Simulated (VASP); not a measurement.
Calculation: PBE GGA, VASP's PBE PAW potentials (set 64) (plane waves; VASP).

VASP input:

### INCAR
```
GGA  =  PE   # PBE
NELM  =  100   # most electronic steps
ALGO  =  Normal
ENCUT  =  520
LWAVE  =  F
EDIFF  =  1E-7
PREC  =  Accurate
LASPH  =  T
ISMEAR  =  1   # Methfessel-Paxton
SIGMA  =  0.1
LMAXMIX  =  4   # l cut-off of mixed one-centre charges
SYSTEM  =  NbC
LCHARG  =  F
LREAL  =  F   # projection in real space or not
ISIF  =  2   # forces and stress, cell fixed
```

### KPOINTS
```
Automatic mesh
0
Gamma
14 14 14
0 0 0
```

**POSCAR**
```
NbC
1
    0.0000000000     2.1955519300     2.1955519300
    2.1955519300     0.0000000000     2.1955519300
    2.1955519300     2.1955519300     0.0000000000
Nb C
1 1
Direct
  0.0000000000   0.0000000000   0.0000000000
  0.5000000000   0.5000000000   0.5000000000
```

POTCAR, in this order: Nb_sv C (PBE.64 set). Program: vasp_std.

The run wrote:

**OSZICAR**
```
       N       E                     dE             d eps       ncg     rms          rms(c)
DAV:   1     0.147619660156E+03    0.14762E+03   -0.91984E+03  2504   0.142E+03
DAV:   2    -0.147250631641E+02   -0.16234E+03   -0.15470E+03  2836   0.496E+02
DAV:   3    -0.236409502650E+02   -0.89159E+01   -0.85189E+01  3656   0.942E+01
DAV:   4    -0.241667218476E+02   -0.52577E+00   -0.52078E+00  3680   0.231E+01
DAV:   5    -0.241887204363E+02   -0.21999E-01   -0.21920E-01  3896   0.374E+00    0.139E+01
DAV:   6    -0.205447180010E+02    0.36440E+01   -0.18168E+01  3836   0.387E+01    0.404E+00
DAV:   7    -0.204595160090E+02    0.85202E-01   -0.59213E-01  3340   0.853E+00    0.252E+00
DAV:   8    -0.204617935416E+02   -0.22775E-02   -0.10654E-01  3160   0.346E+00    0.615E-01
DAV:   9    -0.204593002595E+02    0.24933E-02   -0.26081E-02  3656   0.115E+00    0.310E-01
DAV:  10    -0.204595258141E+02   -0.22555E-03   -0.13250E-03  3368   0.483E-01    0.109E-01
DAV:  11    -0.204594205085E+02    0.10531E-03   -0.64462E-04  3416   0.197E-01    0.258E-02
DAV:  12    -0.204594204817E+02    0.26783E-07   -0.30271E-05  3668   0.801E-02    0.708E-03
DAV:  13    -0.204594198008E+02    0.68089E-06   -0.33774E-06  3320   0.149E-02    0.335E-03
DAV:  14    -0.204594199693E+02   -0.16844E-06   -0.29972E-07  2840   0.862E-03    0.976E-04
DAV:  15    -0.204594199590E+02    0.10248E-07   -0.28497E-08  1680   0.237E-03
   1 F= -.20459420E+02 E0= -.20459116E+02  d E =-.912181E-03
```

OUTCAR:
```
------------------------ aborting loop because EDIFF is reached ----------------------------------------
  FORCE on cell =-STRESS in cart. coord.  units (eV):
  Direction    XX          YY          ZZ          XY          YZ          ZX
  --------------------------------------------------------------------------------------
  Total        2.8036229      2.8036229      2.8036229     -0.0000000     -0.0000000      0.0000000
  in kB      212.2115627    212.2115627    212.2115627     -0.0000000     -0.0000000      0.0000000
  external PRESSURE =     212.2115627 kB  Pullay stress =       0.0000000 kB
  volume of cell :       21.17
      direct lattice vectors                 reciprocal lattice vectors
     0.000000000  2.195551930  2.195551930    -0.227733170  0.227733170  0.227733170
     2.195551930  0.000000000  2.195551930     0.227733170 -0.227733170  0.227733170
     2.195551930  2.195551930  0.000000000     0.227733170  0.227733170 -0.227733170
  FREE ENERGIE OF THE ION-ELECTRON SYSTEM (eV)
  ---------------------------------------------------
  free  energy   TOTEN  =       -20.4594199590 eV

  energy  without entropy=      -20.4585077779  energy(sigma->0) =      -20.45911590
```
(Selected blocks of OUTCAR.)

The compound is NbC in the rock salt structure. This cell is one point of a volume scan, at 0.94 of the reference volume. The electron count is odd and the run is not spin-polarised, which forces a metal.
